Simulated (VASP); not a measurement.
All values below come from PBE GGA, VASP's PBE PAW potentials (set 64) (plane waves; VASP).

A VASP calculation is set up with these files.

**KPOINTS**
```
Automatic mesh
0
Gamma
1 1 1
0 0 0
```

### POSCAR
```
In33P32
1.0
 11.9995217332   0.0000000000   0.0000000000
  0.0000000000  11.9995217332   0.0000000000
  0.0000000000   0.0000000000  11.9995217332
In P
33 32
direct
  0.5000000000   0.0000000000   0.0000000000
  0.7500000000   0.2500000000   0.0000000000
  0.7500000000   0.0000000000   0.2500000000
  0.0000000000   0.0000000000   0.0000000000
  0.2500000000   0.2500000000   0.0000000000
  0.5000000000   0.5000000000   0.0000000000
  0.7500000000   0.7500000000   0.0000000000
  0.2500000000   0.0000000000   0.2500000000
  0.4979310000   0.2463320000   0.2536390000
  0.7500000000   0.5000000000   0.2500000000
  0.5000000000   0.0000000000   0.5000000000
  0.7500000000   0.2500000000   0.5000000000
  0.7500000000   0.0000000000   0.7500000000
  0.0000000000   0.5000000000   0.0000000000
  0.2500000000   0.7500000000   0.0000000000
  0.0000000000   0.2500000000   0.2500000000
  0.2473530000   0.5019100000   0.2510010000
  0.5000000000   0.7500000000   0.2500000000
  0.0000000000   0.0000000000   0.5000000000
  0.2533820000   0.2493200000   0.5004440000
  0.4995470000   0.4976530000   0.5032850000
  0.7500000000   0.7500000000   0.5000000000
  0.2500000000   0.0000000000   0.7500000000
  0.5000000000   0.2500000000   0.7500000000
  0.7500000000   0.5000000000   0.7500000000
  0.0000000000   0.7500000000   0.2500000000
  0.0000000000   0.5000000000   0.5000000000
  0.2500000000   0.7500000000   0.5000000000
  0.0000000000   0.2500000000   0.7500000000
  0.2500000000   0.5000000000   0.7500000000
  0.5000000000   0.7500000000   0.7500000000
  0.0000000000   0.7500000000   0.7500000000
  0.3760430000   0.3773610000   0.3753720000
  0.6250000000   0.1250000000   0.1250000000
  0.8750000000   0.3750000000   0.1250000000
  0.8750000000   0.1250000000   0.3750000000
  0.1250000000   0.1250000000   0.1250000000
  0.3740430000   0.3735980000   0.1251130000
  0.6250000000   0.6250000000   0.1250000000
  0.8750000000   0.8750000000   0.1250000000
  0.3713870000   0.1210140000   0.3720400000
  0.6253970000   0.3789800000   0.3783840000
  0.8750000000   0.6250000000   0.3750000000
  0.6250000000   0.1250000000   0.6250000000
  0.8750000000   0.3750000000   0.6250000000
  0.8750000000   0.1250000000   0.8750000000
  0.1250000000   0.6250000000   0.1250000000
  0.3750000000   0.8750000000   0.1250000000
  0.1260020000   0.3730020000   0.3764890000
  0.3759010000   0.6266260000   0.3753440000
  0.6250000000   0.8750000000   0.3750000000
  0.1250000000   0.1250000000   0.6250000000
  0.3760340000   0.3789900000   0.6264110000
  0.6250000000   0.6250000000   0.6250000000
  0.8750000000   0.8750000000   0.6250000000
  0.3750000000   0.1250000000   0.8750000000
  0.6250000000   0.3750000000   0.8750000000
  0.8750000000   0.6250000000   0.8750000000
  0.1250000000   0.8750000000   0.3750000000
  0.1250000000   0.6250000000   0.6250000000
  0.3750000000   0.8750000000   0.6250000000
  0.1250000000   0.3750000000   0.8750000000
  0.3750000000   0.6250000000   0.8750000000
  0.6250000000   0.8750000000   0.8750000000
  0.1250000000   0.8750000000   0.8750000000
```

**INCAR**
```
! general
SYSTEM  = In33P32
PREC    = Normal
ENCUT   = 400
LREAL   = Auto
LASPH   = .TRUE.
ISYM    = 0
NELECT  = 261.0

! electronic loop
EDIFF   = 1E-5
NELM    = 100
NELMIN  = 4
ALGO    = Fast
LMAXMIX = 4

! smearing
ISMEAR  = 0
SIGMA   = 0.05

! functional
GGA     = PE

! spin
ISPIN   = 2
MAGMOM  = 65*0.0154
NUPDOWN = 1

! ions
IBRION  = 2
NSW     = 60
ISIF    = 2
EDIFFG  = -0.03

! output
LWAVE   = .FALSE.
LCHARG  = .FALSE.
LORBIT  = 10
```

POTCAR, in this order: In P (PBE.64 set). Program: vasp_gam.

Output of the run:

### OSZICAR
```
...
DAV:   1    -0.255388080839E+03   -0.74704E-02   -0.65740E-01   744   0.138E+00    0.520E-01
RMM:   2    -0.255390973318E+03   -0.28925E-02   -0.42442E-02   656   0.411E-01    0.148E-01
RMM:   3    -0.255391742007E+03   -0.76869E-03   -0.99352E-03   720   0.194E-01    0.107E-01
RMM:   4    -0.255391644631E+03    0.97376E-04   -0.10797E-03   659   0.760E-02    0.557E-02
RMM:   5    -0.255391656053E+03   -0.11422E-04   -0.54858E-04   661   0.445E-02    0.197E-02
RMM:   6    -0.255391648847E+03    0.72065E-05   -0.88165E-05   629   0.208E-02
   8 F= -.25539165E+03 E0= -.25537237E+03  d E =-.108510E+00  mag=     1.0000
       N       E                     dE             d eps       ncg     rms          rms(c)
DAV:   1    -0.255416649467E+03   -0.24993E-01   -0.13135E+00   656   0.198E+00    0.601E-01
RMM:   2    -0.255422889921E+03   -0.62405E-02   -0.81492E-02   656   0.595E-01    0.142E-01
RMM:   3    -0.255424545071E+03   -0.16551E-02   -0.17810E-02   691   0.282E-01    0.149E-01
RMM:   4    -0.255424516275E+03    0.28796E-04   -0.22333E-03   665   0.116E-01    0.983E-02
RMM:   5    -0.255424510612E+03    0.56627E-05   -0.12826E-03   659   0.672E-02    0.317E-02
RMM:   6    -0.255424494121E+03    0.16491E-04   -0.18983E-04   677   0.304E-02    0.227E-02
RMM:   7    -0.255424483510E+03    0.10611E-04   -0.92938E-05   619   0.164E-02    0.142E-02
RMM:   8    -0.255424485570E+03   -0.20606E-05   -0.32246E-05   451   0.933E-03
   9 F= -.25542449E+03 E0= -.25540521E+03  d E =-.328367E-01  mag=     1.0000
       N       E                     dE             d eps       ncg     rms          rms(c)
DAV:   1    -0.255429173353E+03   -0.46898E-02   -0.85588E-01   728   0.159E+00    0.486E-01
RMM:   2    -0.255433201769E+03   -0.40284E-02   -0.52700E-02   656   0.481E-01    0.115E-01
RMM:   3    -0.255434275719E+03   -0.10739E-02   -0.11567E-02   693   0.228E-01    0.119E-01
RMM:   4    -0.255434261781E+03    0.13938E-04   -0.14634E-03   667   0.933E-02    0.797E-02
RMM:   5    -0.255434255478E+03    0.63027E-05   -0.84241E-04   659   0.545E-02    0.258E-02
RMM:   6    -0.255434245073E+03    0.10405E-04   -0.12272E-04   655   0.247E-02    0.184E-02
RMM:   7    -0.255434237368E+03    0.77055E-05   -0.56911E-05   565   0.131E-02
  10 F= -.25543424E+03 E0= -.25541496E+03  d E =-.425885E-01  mag=     1.0000
       N       E                     dE             d eps       ncg     rms          rms(c)
DAV:   1    -0.255442644503E+03   -0.83994E-02   -0.12213E+00   656   0.188E+00    0.593E-01
RMM:   2    -0.255449440673E+03   -0.67962E-02   -0.80406E-02   656   0.583E-01    0.135E-01
RMM:   3    -0.255451022559E+03   -0.15819E-02   -0.16432E-02   683   0.271E-01    0.134E-01
RMM:   4    -0.255451046791E+03   -0.24232E-04   -0.23642E-03   705   0.114E-01    0.978E-02
RMM:   5    -0.255451008189E+03    0.38601E-04   -0.12235E-03   659   0.651E-02    0.330E-02
RMM:   6    -0.255450987095E+03    0.21095E-04   -0.16538E-04   670   0.305E-02    0.210E-02
RMM:   7    -0.255450978153E+03    0.89419E-05   -0.68676E-05   588   0.152E-02
  11 F= -.25545098E+03 E0= -.25543171E+03  d E =-.167408E-01  mag=     1.0000
       N       E                     dE             d eps       ncg     rms          rms(c)
DAV:   1    -0.255451555629E+03   -0.56853E-03   -0.16064E-01   720   0.680E-01    0.218E-01
RMM:   2    -0.255452460005E+03   -0.90438E-03   -0.10707E-02   656   0.213E-01    0.498E-02
RMM:   3    -0.255452668689E+03   -0.20868E-03   -0.21890E-03   684   0.992E-02    0.489E-02
RMM:   4    -0.255452670875E+03   -0.21869E-05   -0.31305E-04   700   0.418E-02    0.346E-02
RMM:   5    -0.255452665691E+03    0.51843E-05   -0.15390E-04   659   0.236E-02    0.116E-02
RMM:   6    -0.255452663248E+03    0.24428E-05   -0.22629E-05   430   0.111E-02
  12 F= -.25545266E+03 E0= -.25543341E+03  d E =-.184259E-01  mag=     1.0000
       N       E                     dE             d eps       ncg     rms          rms(c)
DAV:   1    -0.255454852154E+03   -0.21865E-02   -0.45036E-01   656   0.114E+00    0.368E-01
RMM:   2    -0.255457339212E+03   -0.24871E-02   -0.30135E-02   656   0.354E-01    0.858E-02
RMM:   3    -0.255457929070E+03   -0.58986E-03   -0.63089E-03   691   0.166E-01    0.832E-02
RMM:   4    -0.255457925981E+03    0.30886E-05   -0.83389E-04   684   0.686E-02    0.591E-02
RMM:   5    -0.255457908628E+03    0.17353E-04   -0.45699E-04   659   0.400E-02    0.180E-02
RMM:   6    -0.255457903123E+03    0.55048E-05   -0.65628E-05   578   0.187E-02
  13 F= -.25545790E+03 E0= -.25543863E+03  d E =-.523987E-02  mag=     1.0000
       N       E                     dE             d eps       ncg     rms          rms(c)
DAV:   1    -0.255457896876E+03    0.11752E-04   -0.10843E-02   760   0.178E-01    0.590E-02
RMM:   2    -0.255457963204E+03   -0.66328E-04   -0.82717E-04   656   0.577E-02    0.148E-02
RMM:   3    -0.255457981362E+03   -0.18158E-04   -0.19026E-04   699   0.276E-02    0.164E-02
RMM:   4    -0.255457981025E+03    0.33658E-06   -0.22472E-05   427   0.112E-02
  14 F= -.25545798E+03 E0= -.25543871E+03  d E =-.531778E-02  mag=     1.0000
       N       E                     dE             d eps       ncg     rms          rms(c)
DAV:   1    -0.255458908548E+03   -0.92719E-03   -0.16857E-01   656   0.717E-01    0.237E-01
RMM:   2    -0.255459808358E+03   -0.89981E-03   -0.11826E-02   656   0.224E-01    0.579E-02
RMM:   3    -0.255460062469E+03   -0.25411E-03   -0.28291E-03   723   0.107E-01    0.577E-02
RMM:   4    -0.255460041862E+03    0.20607E-04   -0.28350E-04   659   0.414E-02    0.370E-02
RMM:   5    -0.255460036000E+03    0.58623E-05   -0.22744E-04   660   0.270E-02    0.125E-02
RMM:   6    -0.255460033963E+03    0.20373E-05   -0.29978E-05   463   0.126E-02
  15 F= -.25546003E+03 E0= -.25544075E+03  d E =-.205294E-02  mag=     1.0000
       N       E                     dE             d eps       ncg     rms          rms(c)
DAV:   1    -0.255460027763E+03    0.82370E-05   -0.27375E-03   776   0.928E-02    0.351E-02
RMM:   2    -0.255460043548E+03   -0.15785E-04   -0.25211E-04   656   0.313E-02    0.889E-03
RMM:   3    -0.255460049924E+03   -0.63761E-05   -0.69257E-05   602   0.156E-02    0.811E-03
RMM:   4    -0.255460049459E+03    0.46428E-06   -0.64908E-06   372   0.606E-03
  16 F= -.25546005E+03 E0= -.25544077E+03  d E =-.206843E-02  mag=     1.0000
       N       E                     dE             d eps       ncg     rms          rms(c)
DAV:   1    -0.255460432500E+03   -0.38258E-03   -0.71691E-02   656   0.462E-01    0.166E-01
RMM:   2    -0.255460863674E+03   -0.43117E-03   -0.52562E-03   656   0.149E-01    0.377E-02
RMM:   3    -0.255460955477E+03   -0.91803E-04   -0.10276E-03   689   0.696E-02    0.329E-02
RMM:   4    -0.255460951757E+03    0.37199E-05   -0.13813E-04   663   0.293E-02    0.195E-02
RMM:   5    -0.255460951409E+03    0.34805E-06   -0.57352E-05   609   0.156E-02
  17 F= -.25546095E+03 E0= -.25544167E+03  d E =-.901950E-03  mag=     1.0000
       N       E                     dE             d eps       ncg     rms          rms(c)
DAV:   1    -0.255460950138E+03    0.16194E-05   -0.18671E-03   776   0.751E-02    0.274E-02
RMM:   2    -0.255460962972E+03   -0.12834E-04   -0.15920E-04   655   0.256E-02    0.698E-03
RMM:   3    -0.255460966347E+03   -0.33750E-05   -0.34682E-05   436   0.126E-02    0.738E-03
RMM:   4    -0.255460966316E+03    0.31148E-07   -0.47866E-06   354   0.524E-03
  18 F= -.25546097E+03 E0= -.25544169E+03  d E =-.916856E-03  mag=     1.0000
       N       E                     dE             d eps       ncg     rms          rms(c)
DAV:   1    -0.255461025555E+03   -0.59208E-04   -0.46151E-02   656   0.374E-01    0.132E-01
RMM:   2    -0.255461287299E+03   -0.26174E-03   -0.33132E-03   656   0.118E-01    0.301E-02
RMM:   3    -0.255461350184E+03   -0.62885E-04   -0.70330E-04   705   0.559E-02    0.284E-02
RMM:   4    -0.255461346731E+03    0.34526E-05   -0.85198E-05   627   0.228E-02
  19 F= -.25546135E+03 E0= -.25544207E+03  d E =-.380416E-03  mag=     1.0000
```

### OUTCAR
```
------------------------ aborting loop because EDIFF is reached ----------------------------------------
  FORCE on cell =-STRESS in cart. coord.  units (eV):
  Direction    XX          YY          ZZ          XY          YZ          ZX
  --------------------------------------------------------------------------------------
  Total       41.7544742     41.7602390     41.7444608     -0.1169200      0.0493527      0.2587229
  in kB       38.7187913     38.7241370     38.7095059     -0.1084196      0.0457646      0.2399129
  external PRESSURE =      38.7174781 kB  Pullay stress =       0.0000000 kB
  volume of cell :     1727.79
      direct lattice vectors                 reciprocal lattice vectors
    11.999521733  0.000000000  0.000000000     0.083336655  0.000000000  0.000000000
     0.000000000 11.999521733  0.000000000     0.000000000  0.083336655  0.000000000
     0.000000000  0.000000000 11.999521733     0.000000000  0.000000000  0.083336655
  FREE ENERGIE OF THE ION-ELECTRON SYSTEM (eV)
  ---------------------------------------------------
  free  energy   TOTEN  =      -255.4613467314 eV

  energy  without entropy=     -255.4227847404  energy(sigma->0) =     -255.44206574

 total charge

# of ion       s       p       d       tot
------------------------------------------
    1        1.194   1.399   0.225   2.818
    2        1.194   1.399   0.225   2.819
    3        1.194   1.398   0.225   2.817
    4        1.189   1.375   0.220   2.785
    5        1.191   1.360   0.216   2.767
    6        1.191   1.361   0.216   2.768
    7        1.189   1.375   0.220   2.784
    8        1.191   1.358   0.215   2.764
    9        1.243   1.264   0.220   2.728
   10        1.191   1.360   0.216   2.767
   11        1.190   1.356   0.215   2.762
   12        1.191   1.359   0.216   2.767
   13        1.189   1.375   0.220   2.784
   14        1.194   1.399   0.225   2.818
   15        1.194   1.398   0.225   2.816
   16        1.191   1.360   0.216   2.767
   17        1.246   1.260   0.219   2.724
   18        1.191   1.360   0.216   2.767
   19        1.194   1.401   0.226   2.820
   20        1.243   1.266   0.220   2.729
   21        1.246   1.259   0.218   2.723
   22        1.194   1.399   0.225   2.818
   23        1.194   1.399   0.225   2.818
   24        1.191   1.357   0.215   2.763
   25        1.194   1.398   0.225   2.817
   26        1.194   1.399   0.225   2.817
   27        1.191   1.360   0.216   2.767
   28        1.191   1.358   0.216   2.765
   29        1.194   1.400   0.226   2.820
   30        1.191   1.359   0.216   2.765
   31        1.194   1.399   0.225   2.818
   32        1.189   1.375   0.220   2.784
   33        1.477   0.975   0.200   2.653
   34        1.058   1.478   0.000   2.536
   35        1.047   1.472   0.000   2.519
   36        1.047   1.471   0.000   2.518
   37        1.039   1.478   0.000   2.517
   38        1.058   1.438   0.000   2.496
   39        1.039   1.478   0.000   2.517
   40        1.045   1.482   0.000   2.527
   41        1.058   1.438   0.000   2.496
   42        1.058   1.438   0.000   2.496
   43        1.047   1.472   0.000   2.518
   44        1.039   1.478   0.000   2.517
   45        1.047   1.472   0.000   2.518
   46        1.045   1.482   0.000   2.527
   47        1.058   1.478   0.000   2.536
   48        1.047   1.471   0.000   2.518
   49        1.058   1.438   0.000   2.497
   50        1.059   1.437   0.000   2.496
   51        1.047   1.471   0.000   2.518
   52        1.057   1.479   0.000   2.536
   53        1.058   1.438   0.000   2.496
   54        1.058   1.478   0.000   2.536
   55        1.045   1.482   0.000   2.527
   56        1.047   1.471   0.000   2.518
   57        1.047   1.472   0.000   2.518
   58        1.045   1.482   0.000   2.527
   59        1.047   1.471   0.000   2.518
   60        1.039   1.478   0.000   2.517
   61        1.047   1.471   0.000   2.518
   62        1.047   1.471   0.000   2.518
   63        1.047   1.472   0.000   2.518
   64        1.045   1.482   0.000   2.527
   65        1.045   1.482   0.000   2.527
--------------------------------------------------
tot         73.396  91.619   7.250 172.265

 magnetization (x)

# of ion       s       p       d       tot
------------------------------------------
    1        0.008   0.002   0.001   0.011
    2        0.009   0.002   0.001   0.012
    3        0.009   0.002   0.001   0.011
    4        0.007   0.002   0.001   0.010
    5        0.010   0.004   0.001   0.015
    6        0.010   0.004   0.001   0.014
    7        0.008   0.002   0.001   0.011
    8        0.010   0.004   0.001   0.014
    9        0.010   0.006   0.001   0.017
   10        0.010   0.004   0.001   0.014
   11        0.010   0.004   0.001   0.014
   12        0.010   0.004   0.001   0.015
   13        0.007   0.002   0.001   0.011
   14        0.008   0.002   0.001   0.011
   15        0.009   0.002   0.001   0.011
   16        0.010   0.004   0.001   0.014
...
```
(Selected blocks of OUTCAR.)

**CONTCAR**
```
In33P32
   1.00000000000000
    11.9995217331999999    0.0000000000000000    0.0000000000000000
     0.0000000000000000   11.9995217331999999    0.0000000000000000
     0.0000000000000000    0.0000000000000000   11.9995217331999999
  In              P
    33    32
Direct
     0.4984473433899345    0.9963241626794460    0.9966737557334948
     0.7541845301107882    0.2514236000189127    0.9966010466489712
     0.7537176099577286    0.9962682558079600    0.2515157715055056
     0.0001789969491738    0.0006951539934416    0.0002709546100451
     0.2500589382514911    0.2499396099024535    0.0007553739824374
     0.4997663197877783    0.4992577254356876    0.0004236442891128
     0.7493468321368276    0.7493502583371812    0.0004689441367339
     0.2498944731560544    0.9999684009834794    0.2504055043824012
     0.5158557987198394    0.2340219400583172    0.2345220431580637
     0.7497037611198620    0.4995744699001688    0.2505561544325229
     0.4994843275689178    0.9996402508416273    0.4995180281351858
     0.7497321064272944    0.2500119588237244    0.5002866219965421
     0.7489088988851387    0.0007568121132798    0.7491034629650111
     0.9958495126710839    0.4984215743701599    0.9964834109362456
     0.2517314643010164    0.7540968695266466    0.9961601381923112
     0.0003307137450156    0.2500721096872791    0.2505093315023031
     0.2332779039018695    0.5163138841176045    0.2339230555035235
     0.5000423078707134    0.7492583343929043    0.2500557140706082
     0.9965423920180186    0.9965785403441020    0.4986317481024345
     0.2348397610542698    0.2344603378105190    0.5157990100954327
     0.5163760425828342    0.5166017387968184    0.5171076377596853
     0.7542878616279760    0.7539347118896295    0.4984262444012201
     0.2513424376135238    0.9963233642854726    0.7537995178756157
     0.4998093528411694    0.2501143408831288    0.7502660467287288
     0.7539503398710991    0.4984657290173664    0.7542283059253559
     0.9956872725815453    0.7537571241915754    0.2516082432007951
     0.0002062678798061    0.4993168557934144    0.5001390400719277
     0.2497610304355473    0.7495898346298278    0.5002272631097456
     0.9966247990875683    0.2512631626622130    0.7538912349844837
     0.2498160651243711    0.4997743520824538    0.7503153492733193
     0.4984197200817494    0.7537501787429343    0.7544411579547627
     0.0003837022346919    0.7498143977703716    0.7493441913191898
     0.3756383412453308    0.3768558384628652    0.3749211954550662
     0.6368471084697612    0.1133710305859093    0.1133970352133696
     0.8751518262223499    0.3748870236819180    0.1258924556136596
     0.8749204285834055    0.1253527016060419    0.3752915688582474
     0.1249191461236367    0.1248482502420996    0.1254387623679689
     0.3747275357157607    0.3749408035776459    0.1278678929308253
     0.6248410930422660    0.6241589724342569    0.1251622922868218
     0.8747879963527038    0.8750353616675707    0.1233951115475656
     0.3749598768049528    0.1273427548187427    0.3748695318423882
     0.6224522824199317    0.3750522114940155    0.3756034019380000
     0.8751045757377506    0.6242401217895072    0.3752442705947543
     0.6240706817887141    0.1251271873618900    0.6243716848852890
     0.8750274072821539    0.3745947345401595    0.6251516864205806
     0.8747480982487964    0.1235066825655454    0.8746862347849180
     0.1127604481318825    0.6373004500418044    0.1128402976073320
     0.3751910680801908    0.8747636909551284    0.1257208566126940
     0.1275713718472943    0.3749747249165351    0.3752128104914516
     0.3748389537883846    0.6226227426877203    0.3752381100932916
     0.6247304271337291    0.8745112405604971    0.3747533013913991
     0.1137030515767254    0.1135672199170141    0.6365598508860282
     0.3752039798107540    0.3754044723291169    0.6230066350323804
     0.6375477498601931    0.6375781113922665    0.6375809304268854
     0.8750409600792960    0.8754636580523442    0.6264881679398834
     0.3748153597264428    0.1253647361998600    0.8754518273355292
     0.6248132854860861    0.3747762727189010    0.8754339572851556
     0.8751567836394061    0.6266485089557026    0.8750366273132428
     0.1249925612267988    0.8747588326537110    0.3751771309631867
     0.1249420391912229    0.6244109515047698    0.6249768896408673
     0.3747775506740202    0.8745799803451590    0.6250436609129465
     0.1253000304754598    0.3748191160649602    0.8756218289384550
     0.3749897110418354    0.6243922271985173    0.8753955048994292
     0.6264617106624053    0.8752562405652584    0.8752576649602650
     0.1234276755456580    0.8751391082224720    0.8749748755463952
```

The cell is charged, with a uniform compensating background. The supercell is sampled at Γ alone, which is coarse: total energies, pressure and levels can be off, energies of defects by several tenths of an eV.

The cell is a supercell with a defect, built from InP (zinc blende): In_i, charge -2. The unpaired spin is spread over the host's atoms and not held at the interstitial: the added electrons sit in conduction-band-like states, so this isn't a localised charge state of the defect.
